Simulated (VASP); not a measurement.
A VASP calculation is set up with these files.

POSCAR:
```
CsI
1
    4.5700000000     0.0000000000     0.0000000000
    0.0000000000     4.5700000000     0.0000000000
    0.0000000000     0.0000000000     4.5700000000
Cs I
1 1
Direct
  0.0262582057   0.0109409190   0.0000000000
  0.5000000000   0.5000000000   0.5000000000
```

File KPOINTS:
```
Automatic mesh
0
Gamma
5 5 5
0 0 0
```

INCAR:
```
SYSTEM = CsI
PREC = Accurate
ENCUT = 400
EDIFF = 1E-3
NELM = 100
ALGO = Normal
LREAL = .FALSE.
LASPH = .TRUE.
ISMEAR = 0
SIGMA = 0.05
GGA = PE
LMAXMIX = 4
LWAVE = .FALSE.
LCHARG = .FALSE.
ISIF = 3
IBRION = 2
NSW = 40
EDIFFG = -0.001
```

POTCAR, in this order: Cs_sv I (PBE.64 set). Program: vasp_std.

Output

File standard output:
```
...
 opt :   0.1146  next Energy=    -5.441593 (dE=-0.402E-04)
 bond charge predicted
       N       E                     dE             d eps       ncg     rms          rms(c)
DAV:   1    -0.544159392236E+01   -0.47334E-04   -0.39622E-03   984   0.392E-01    0.189E-02
DAV:   2    -0.544158862968E+01    0.52927E-05   -0.96174E-05   720   0.710E-02
  34 F= -.54415886E+01 E0= -.54415886E+01  d E =-.353503E-04
 curvature:  -1.15 expect dE=-0.506E-03 dE for cont linesearch -0.570E-04
 ZBRENT: increasing intervall
 opt :   0.2298  next Energy=    -5.441712 (dE=-0.158E-03)
 bond charge predicted
       N       E                     dE             d eps       ncg     rms          rms(c)
DAV:   1    -0.544168989390E+01   -0.95972E-04   -0.15881E-02   956   0.785E-01    0.377E-02
DAV:   2    -0.544167262363E+01    0.17270E-04   -0.42458E-04  1100   0.143E-01
  35 F= -.54416726E+01 E0= -.54416726E+01  d E =-.119344E-03
 curvature:  -2.49 expect dE=-0.251E-02 dE for cont linesearch -0.179E-03
 ZBRENT: increasing intervall
 opt :   0.4602  next Energy=    -5.441994 (dE=-0.441E-03)
 bond charge predicted
       N       E                     dE             d eps       ncg     rms          rms(c)
DAV:   1    -0.544190165527E+01   -0.21176E-03   -0.63475E-02   956   0.157E+00    0.776E-02
DAV:   2    -0.544182052495E+01    0.81130E-04   -0.16886E-03  1084   0.284E-01
  36 F= -.54418205E+01 E0= -.54418205E+01  d E =-.267246E-03
 curvature:  -4.48 expect dE=-0.140E-01 dE for cont linesearch -0.566E-03
 ZBRENT: increasing intervall
 opt :   0.9210  next Energy=    -5.442730 (dE=-0.118E-02)
 bond charge predicted
       N       E                     dE             d eps       ncg     rms          rms(c)
DAV:   1    -0.544234936075E+01   -0.44771E-03   -0.25413E-01   956   0.314E+00    0.156E-01
DAV:   2    -0.544202629381E+01    0.32307E-03   -0.67781E-03  1092   0.570E-01
  37 F= -.54420263E+01 E0= -.54420263E+01  d E =-.473014E-03
 curvature:  -7.18 expect dE=-0.754E-01 dE for cont linesearch -0.190E-02
 ZBRENT: increasing intervall
 opt :   1.8427  next Energy=    -5.444788 (dE=-0.323E-02)
 bond charge predicted
       N       E                     dE             d eps       ncg     rms          rms(c)
DAV:   1    -0.544333202056E+01   -0.98266E-03   -0.10189E+00   956   0.630E+00    0.313E-01
DAV:   2    -0.544201794206E+01    0.13141E-02   -0.27316E-02  1092   0.114E+00    0.160E-01
DAV:   3    -0.544084164991E+01    0.11763E-02   -0.26285E-03  1112   0.310E-01    0.663E-02
DAV:   4    -0.544076793230E+01    0.73718E-04   -0.21095E-04   824   0.966E-02
  38 F= -.54407679E+01 E0= -.54407679E+01  d E =0.785347E-03
 curvature: -10.43 expect dE=-0.129E-02 dE for cont linesearch -0.987E-03
 ZBRENT: bracketing found
 ZBRENT: interpolating
 opt :   1.4979  next Energy=    -5.441004 (dE= 0.549E-03)
 bond charge predicted
       N       E                     dE             d eps       ncg     rms          rms(c)
DAV:   1    -0.544153506040E+01   -0.69341E-03   -0.14605E-01   956   0.239E+00    0.117E-01
DAV:   2    -0.544144270397E+01    0.92356E-04   -0.39588E-03  1056   0.433E-01
  39 F= -.54414427E+01 E0= -.54414427E+01  d E =0.110575E-03
 curvature:  -2.49 expect dE=-0.196E-01 dE for cont linesearch -0.123E-02
 ZBRENT: interpolating
 opt :   1.1647  next Energy=    -5.442305 (dE=-0.752E-03)
 bond charge predicted
       N       E                     dE             d eps       ncg     rms          rms(c)
DAV:   1    -0.544203961567E+01   -0.50456E-03   -0.13010E-01   956   0.224E+00    0.116E-01
DAV:   2    -0.544178797147E+01    0.25164E-03   -0.34699E-03  1132   0.408E-01
  40 F= -.54417880E+01 E0= -.54417880E+01  d E =-.234692E-03
 curvature:  -0.56 expect dE=-0.457E-02 dE for cont linesearch -0.228E-03
 ZBRENT: interpolating
 opt :   1.0300  next Energy=    -5.442151 (dE=-0.598E-03)
```

OUTCAR:
```
------------------------ aborting loop because EDIFF is reached ----------------------------------------
  FORCE on cell =-STRESS in cart. coord.  units (eV):
  Direction    XX          YY          ZZ          XY          YZ          ZX
  --------------------------------------------------------------------------------------
  Total        0.3465089      0.3292022      0.3270407      0.0208227      0.0000000      0.0000000
  in kB        5.4762441      5.2027283      5.1685668      0.3290832      0.0000000      0.0000000
  external PRESSURE =       5.2825131 kB  Pullay stress =       0.0000000 kB
  volume of cell :      101.38
      direct lattice vectors                 reciprocal lattice vectors
     4.657872266 -0.000820090  0.000000000     0.214690308  0.000038120  0.000000000
    -0.000828298  4.664879156  0.000000000     0.000037743  0.214367832  0.000000000
     0.000000000  0.000000000  4.665672410     0.000000000  0.000000000  0.214331379
 POSITION                                       TOTAL-FORCE (eV/Angst)
 -----------------------------------------------------------------------------------
      0.05038      0.02235      0.00000         0.007374      0.001618      0.000000
      2.40044      2.36070      2.33284        -0.007374     -0.001618      0.000000
 -----------------------------------------------------------------------------------
    total drift:                                0.000533     -0.000097     -0.000000
  FREE ENERGIE OF THE ION-ELECTRON SYSTEM (eV)
  ---------------------------------------------------
  free  energy   TOTEN  =        -5.4417879715 eV

  energy  without entropy=       -5.4417879715  energy(sigma->0) =       -5.44178797
```
(Selected blocks of OUTCAR.)

Problem. From input and log, find the fault in this run and mend it.

Solution. The cause: EDIFF is too loose for the force threshold. The run did not converge; its last values are not results. Against the sound run, the energy per atom (σ→0) hardly moves; the pressure increases by 0.53 GPa; the largest force goes up by 0.007 eV/Å; the band gap increases by 0.01 eV; the volume decreases by 0.4 %. To mend it, set EDIFF = 1E-7.

The mended run (PBE GGA, plane waves, VASP's PBE PAW potentials (set 64)) converges, and its OSZICAR ends with
```
  16 F= -.54417731E+01 E0= -.54417731E+01  d E =-.534981E-06
```

The compound is CsI in the CsCl type structure. In the starting cell atoms are displaced from their ideal sites.
